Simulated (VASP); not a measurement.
# Si8GeSb3S2 in VASP: a series of runs, part 2 of 2

VASP 6.6.1. Earlier steps stand in the parts before.

## Step 4: Molecular dynamics, PBE+D3(BJ)

File INCAR:

```
ALGO = Normal
EDIFF = 1E-5
ENCUT = 520
GGA = PE
IBRION = 0
ISIF = 2
ISMEAR = -1
ISYM = 0
IVDW = 12
LANGEVIN_GAMMA = 30 30 30 30
LASPH = True
LCHARG = False
LREAL = False
LWAVE = False
MDALGO = 3
NELM = 60
NELMIN = 4
NSW = 40
POTIM = 3.0
PREC = Accurate
RANDOM_SEED = 33359 0 0
SIGMA = 0.05
TEBEG = 300.0
TEEND = 300.0
```

File KPOINTS:

```
Automatic mesh
0
Gamma
  1 1 1
  0.25 0.25 0.25
```

File POSCAR:

```
Si8GeSb3S2
1.0
    6.9844320000     -0.0408370000     -0.0068710000
   -0.0408370000      6.8442120000     -0.2202700000
   -0.0068710000     -0.2202700000      7.0988770000
Ge S Sb Si
1 2 3 8
Direct
    0.4633648279      0.5145404118      0.7816523095
    0.7338122373      0.5635378035      0.5623266970
    0.3201772783      0.5937165672      0.2425753323
    0.0409149907      0.2903136979      0.5835889114
    0.0647098460      0.3806364010      0.0294421283
    0.9342885878      0.0294875685      0.2268976723
    0.2841221358      0.7512945291      0.5260279209
    0.5031494688      0.7956898792      0.0691172971
    0.8942369550      0.8018569335      0.6850343632
    0.5569454529      0.1572038202      0.2829802845
    0.4113380423      0.0916284732      0.5430665185
    0.6452250043      0.0468903898      0.7854139787
    0.3599023089      0.1134471484      0.0143085746
    0.8258853197      0.6659837736      0.0285407618
```

Potentials or basis: VASP PAW PBE potentials, release 64 (Ge_d, S, Sb, Si).

Started as:

```sh
$ cat potpaw_PBE.64/Ge_d/POTCAR potpaw_PBE.64/S/POTCAR potpaw_PBE.64/Sb/POTCAR potpaw_PBE.64/Si/POTCAR > POTCAR
$ mpirun -np 1 vasp_std > vasp.out
```

OUTCAR:

```text
EDIFF = 1E-5
   ENCUT = 520
   GGA = PE
   IBRION = 0
   ISIF = 2
   ISMEAR = -1
   ISYM = 0
   IVDW = 12
   LASPH = True
   LREAL = False
   NELM = 60
   NELMIN = 4
   NSW = 40
   POTIM = 3.0
   PREC = Accurate
   TEBEG = 300.0
 IVDW          = 12

 ion  position               nearest neighbor table
   1  0.463  0.515  0.782-   2 2.48   8 2.73   7 2.81
   2  0.734  0.564  0.562-   9 2.11   1 2.48   4 2.87
   3  0.320  0.594  0.243-   7 2.24   8 2.29   5 2.69
   4  0.041  0.290  0.584-   2 2.87  11 2.94   6 3.09   5 3.19
   5  0.065  0.381  0.029-  14 2.58   3 2.69  13 2.77   6 2.99   4 3.19
   6  0.934  0.029  0.227-  10 2.81  14 2.87   5 2.99   4 3.09  13 3.40
   7  0.284  0.751  0.526-   3 2.24  11 2.48   1 2.81   9 2.97
   8  0.503  0.796  0.069-   3 2.29  14 2.44  13 2.46   1 2.73  10 2.84  12 2.90
   9  0.894  0.802  0.685-   2 2.11  12 2.50  14 2.71   7 2.97
  10  0.557  0.157  0.283-  11 2.18  13 2.35   6 2.81   8 2.84
  11  0.411  0.092  0.543-  10 2.18  12 2.41   7 2.48   4 2.94
  12  0.645  0.047  0.785-  11 2.41   9 2.50  13 2.60   8 2.90
  13  0.360  0.113  0.014-  10 2.35   8 2.46  12 2.60   5 2.77   6 3.40
  14  0.826  0.666  0.029-   8 2.44   5 2.58   9 2.71   6 2.87

IMPORTANT INFORMATION: All symmetrisations will be switched off!
NOSYMM: (Re-)initialisation of all symmetry stuff for point group C_1.

----------------------------------------------------------------------------------------

                                     Primitive cell

  volume of cell :     338.9960

  direct lattice vectors                    reciprocal lattice vectors
     6.984432000 -0.040837000 -0.006871000     0.143180754  0.000859628  0.000165258
    -0.040837000  6.844212000 -0.220270000     0.000859628  0.146260071  0.004539114
    -0.006871000 -0.220270000  7.098877000     0.000165258  0.004539114  0.141008355

  length of vectors
     6.984554763  6.847877367  7.102296864     0.143183430  0.146333014  0.141081491

  position of ions in fractional coordinates (direct lattice)
     0.463364828  0.514540412  0.781652309
     0.733812237  0.563537803  0.562326697
     0.320177278  0.593716567  0.242575332
     0.040914991  0.290313698  0.583588911
     0.064709846  0.380636401  0.029442128
     0.934288588  0.029487569  0.226897672
     0.284122136  0.751294529  0.526027921
     0.503149469  0.795689879  0.069117297
     0.894236955  0.801856933  0.685034363
     0.556945453  0.157203820  0.282980284
     0.411338042  0.091628473  0.543066518
     0.645225004  0.046890390  0.785413979
     0.359902309  0.113447148  0.014308575
     0.825885320  0.665983774  0.028540762

  ion indices of the primitive-cell ions
   primitive index   ion index
                 1           1
                 2           2
                 3           3
                 4           4
                 5           5
                 6           6
                 7           7
                 8           8
                 9           9
                10          10
                11          11
                12          12
                13          13
                14          14

----------------------------------------------------------------------------------------

 KPOINTS: Automatic mesh

Automatic generation of k-mesh.
 Grid dimensions read from file:
 generate k-points for:    1    1    1

 Generating k-lattice:

  Cartesian coordinates                     Fractional coordinates (reciprocal lattice)
     0.143180754  0.000859628  0.000165258     1.000000000 -0.000000000  0.000000000
     0.000859628  0.146260071  0.004539114    -0.000000000  1.000000000  0.000000000
     0.000165258  0.004539114  0.141008355     0.000000000  0.000000000  1.000000000

  Length of vectors
     0.143183430  0.146333014  0.141081491

  Shift w.r.t. Gamma in fractional coordinates (k-lattice)
     0.250000000  0.250000000  0.250000000

 Subroutine IBZKPT returns following result:
 ===========================================

 Found      1 irreducible k-points:

 Following reciprocal coordinates:
            Coordinates               Weight
  0.250000  0.250000  0.250000      2.000000
   k-points           NKPTS =      1   k-points in BZ     NKDIM =      1   number of bands    NBANDS=     44
   number of dos      NEDOS =    301   number of ions     NIONS =     14
   total plane-waves  NPLWV = 157464
   dimension x,y,z NGX =    54 NGY =   54 NGZ =   54
   dimension x,y,z NGXF=   108 NGYF=  108 NGZF=  108
   ions per type =               1   2   3   8
   NGX,Y,Z   is equivalent  to a cutoff of  12.85, 13.11, 12.64 a.u.
   NGXF,Y,Z  is equivalent  to a cutoff of  25.71, 26.22, 25.28 a.u.
 SYSTEM =  unknown system
   PREC   = accura    normal or accurate (medium, high low for compatibility)
   ISTART =      0    job   : 0-new  1-cont  2-samecut
   ICHARG =      2    charge: 1-file 2-atom 10-const
   ISPIN  =      1    spin polarized calculation?
   LNONCOLLINEAR =      F non collinear calculations
   LSORBIT =      F    spin-orbit coupling
   LASPH  =      T    aspherical Exc in radial PAW
   ENCUT  =  520.0 eV  38.22 Ry    6.18 a.u.  12.99 12.73 13.21*2*pi/ulx,y,z
   NELM   =     60;   NELMIN=  4; NELMDL= -5     # of ELM steps
   EDIFF  = 0.1E-04   stopping-criterion for ELM
   LREAL  =      F    real-space projection
   EDIFFG = 0.1E-03   stopping-criterion for IOM
   NSW    =     40    number of steps for IOM
   IBRION =      0    ionic relax: 0-MD 1-quasi-New 2-CG
   NFREE  =      0    steps in history (QN), initial steepest desc. (CG)
   ISIF   =      2    stress and relaxation
   ISYM   =      0    0-nonsym 1-usesym 2-fastsym
   POTIM  = 3.0000    time-step for ionic-motion
   TEBEG  =  300.0;   TEEND  = 300.0 temperature during run
   PSTRESS=    0.0 pullay stress
   NELECT =      73.0000    total number of electrons
   NUPDOWN=      -1.0000    fix difference up-down
   EMIN   =  10.00;   EMAX   =-10.00  energy-range for DOS
   EFERMI =   0.00;   METHOD = LEGACY
   ISMEAR =    -1;   SIGMA  =   0.05  broadening in eV -4-tet -1-fermi 0-gaus
   EFERMI_NEDOS =   21; number of points for ismear=-14 and -15
   IALGO  =     38    algorithm
   IMIX   =      4    mixing-type and parameters
     AMIX     =   0.40;   BMIX     =  1.00
     AMIX_MAG =   1.60;   BMIX_MAG =  1.00
  volume/ion in A,a.u.               =      24.21       163.40
  Fermi-wavevector in a.u.,A,eV,Ry     =   0.981260  1.854313 13.100668  0.962872
  Thomas-Fermi vector in A             =   2.112253
   LORBIT       =      0    0 simple, 1 ext, 2 COOP (PROOUT), +10 PAW based schemes
   GGA     = PE    functional components
   LHFCALC =     F    Hartree Fock is set to
   AEXX    =    0.0000 exact exchange contribution
   IVDW    =    12    specifies the selected vdW correction
   LEPSILON=     F    determine dielectric tensor
   LRPA    =     F    only Hartree local field effects (RPA)
 molecular dynamics for ions
 non-spin polarized calculation
  energy-cutoff  :      520.00
  volume of cell :      339.00
 maximum number of plane-waves:      9138
 NGX is ok and might be reduce to    54
   NGX = 25   NGY = 25   NGZ = 27

--------------------------------------- Ionic step        1  -------------------------------------------

 number of electron      73.0000011 magnetization

 Free energy of the ion-electron system (eV)
  ---------------------------------------------------
  ext. energy  EPLUGINS =         0.00000000
  ---------------------------------------------------
  free energy    TOTEN  =       -63.37274851 eV

  energy without entropy =      -63.30338894  energy(sigma->0) =      -63.33806873

------------------------ aborting loop because EDIFF is reached ----------------------------------------

 Edisp (eV)   -4.93792

 E8    (eV) :    -2.0877
[... 167 lines left out ...]
  ENERGY OF THE ELECTRON-ION-THERMOSTAT SYSTEM (eV)
  ---------------------------------------------------
% ion-electron   TOTEN  =       -68.362977  see above
  kinetic energy EKIN   =         0.599816
  kin. lattice  EKIN_LAT=         0.000000  (temperature  331.45 K)
  nose potential ES     =         0.000000
  nose kinetic   EPS    =         0.000000
  ---------------------------------------------------
  total energy   ETOTAL =       -67.763160 eV

[... ionic steps 4 to 37 ...]

--------------------------------------- Ionic step       38  -------------------------------------------

 number of electron      73.0000009 magnetization

------------------------ aborting loop because EDIFF is reached ----------------------------------------
[... 119 lines left out ...]
--------------------------------------- Ionic step       40  -------------------------------------------

 number of electron      73.0000007 magnetization

 Free energy of the ion-electron system (eV)
  ---------------------------------------------------
  ext. energy  EPLUGINS =         0.00000000
  ---------------------------------------------------
  free energy    TOTEN  =       -64.36724268 eV

  energy without entropy =      -64.29781788  energy(sigma->0) =      -64.33253028

 E-fermi :   5.2325     XC(G=0):  -9.2767

 val. band max:        5.2324906197   @ k =   0.2500   0.2500   0.2500
 cond. band min:       5.9088445447   @ k =   0.2500   0.2500   0.2500
 fundamental gap:      0.6763539250
 Fermi energy:         5.2325115114

 k-point     1 :       0.2500    0.2500    0.2500
  band No.  band energies     occupation
      1     -19.3361      2.00000
      2     -19.3173      2.00000
      3     -19.3087      2.00000
      4     -19.2879      2.00000
      5     -19.2748      2.00000
      6      -8.3208      2.00000
[... 87 lines left out ...]
  ENERGY OF THE ELECTRON-ION-THERMOSTAT SYSTEM (eV)
  ---------------------------------------------------
% ion-electron   TOTEN  =       -69.268992  see above
  kinetic energy EKIN   =         0.543161
  kin. lattice  EKIN_LAT=         0.000000  (temperature  300.15 K)
  nose potential ES     =         0.000000
  nose kinetic   EPS    =         0.000000
  ---------------------------------------------------
  total energy   ETOTAL =       -68.725831 eV
```

Wall time 14 min (1 thread of Intel Xeon Platinum 8259CL at 2.50GHz (Skylake/Cascade Lake), shared host); peak memory 0.47 GiB.

Results:

- Dispersion energy per atom: -0.350 eV

Step by step:
| step | potential energy change (eV) | largest force (eV/Å) | pressure (GPa) | volume (Å³) | temperature (K) |
| --- | --- | --- | --- | --- | --- |
| 1 | 0.0000 | 2.0532 | -3.26 | 339.00 | 288 |
| 2 | 0.0090 | 2.0622 | -3.41 | 339.00 | 277 |
| 3 | -0.0523 | 1.8584 | -3.65 | 339.00 | 331 |
| 4 | -0.1396 | 1.4454 | -3.94 | 339.00 | 356 |
| 5 | -0.2195 | 1.3351 | -4.16 | 339.00 | 327 |
| 6 | -0.2776 | 1.3324 | -4.34 | 339.00 | 325 |
| 7 | -0.3161 | 1.2926 | -4.41 | 339.00 | 314 |
| 8 | -0.3483 | 1.1922 | -4.44 | 339.00 | 348 |
| 9 | -0.3726 | 1.1067 | -4.45 | 339.00 | 379 |
| 10 | -0.3959 | 1.1604 | -4.45 | 339.00 | 329 |
| 11 | -0.4242 | 1.2691 | -4.43 | 339.00 | 292 |
| 12 | -0.4589 | 1.3118 | -4.45 | 339.00 | 347 |
| 13 | -0.4986 | 1.3451 | -4.47 | 339.00 | 442 |
| 14 | -0.5475 | 1.3434 | -4.36 | 339.00 | 467 |
| 15 | -0.5800 | 1.3284 | -4.23 | 339.00 | 434 |
| 16 | -0.6044 | 1.2704 | -4.13 | 339.00 | 407 |
| 17 | -0.6126 | 1.1884 | -3.98 | 339.00 | 389 |
| 18 | -0.6171 | 1.1196 | -3.81 | 339.00 | 355 |
| 19 | -0.6272 | 1.1772 | -3.66 | 339.00 | 322 |
| 20 | -0.6494 | 1.2555 | -3.56 | 339.00 | 326 |
| 21 | -0.6723 | 1.3033 | -3.50 | 339.00 | 298 |
| 22 | -0.7020 | 1.2725 | -3.51 | 339.00 | 258 |
| 23 | -0.7535 | 1.1200 | -3.52 | 339.00 | 253 |
| 24 | -0.8060 | 0.8568 | -3.52 | 339.00 | 268 |
| 25 | -0.8510 | 0.7840 | -3.51 | 339.00 | 318 |
| 26 | -0.8884 | 0.7934 | -3.54 | 339.00 | 364 |
| 27 | -0.9157 | 0.7834 | -3.54 | 339.00 | 398 |
| 28 | -0.9324 | 0.7711 | -3.50 | 339.00 | 437 |
| 29 | -0.9241 | 0.8382 | -3.40 | 339.00 | 430 |
| 30 | -0.9018 | 1.1969 | -3.25 | 339.00 | 409 |
| 31 | -0.8729 | 1.5230 | -3.11 | 339.00 | 379 |
| 32 | -0.8359 | 1.9332 | -2.94 | 339.00 | 335 |
| 33 | -0.8093 | 2.1654 | -2.80 | 339.00 | 302 |
| 34 | -0.8024 | 2.2026 | -2.71 | 339.00 | 272 |
| 35 | -0.8232 | 2.0064 | -2.65 | 339.00 | 238 |
| 36 | -0.8521 | 1.6627 | -2.68 | 339.00 | 230 |
| 37 | -0.8804 | 1.3383 | -2.71 | 339.00 | 239 |
| 38 | -0.9152 | 0.9586 | -2.81 | 339.00 | 252 |
| 39 | -0.9415 | 0.8448 | -2.97 | 339.00 | 273 |
| 40 | -0.9583 | 0.8459 | -3.10 | 339.00 | 300 |

Caveat: the k points lie up to 0.92 Å⁻¹ apart; spin-orbit coupling is left out, which moves the levels of the heavy elements.
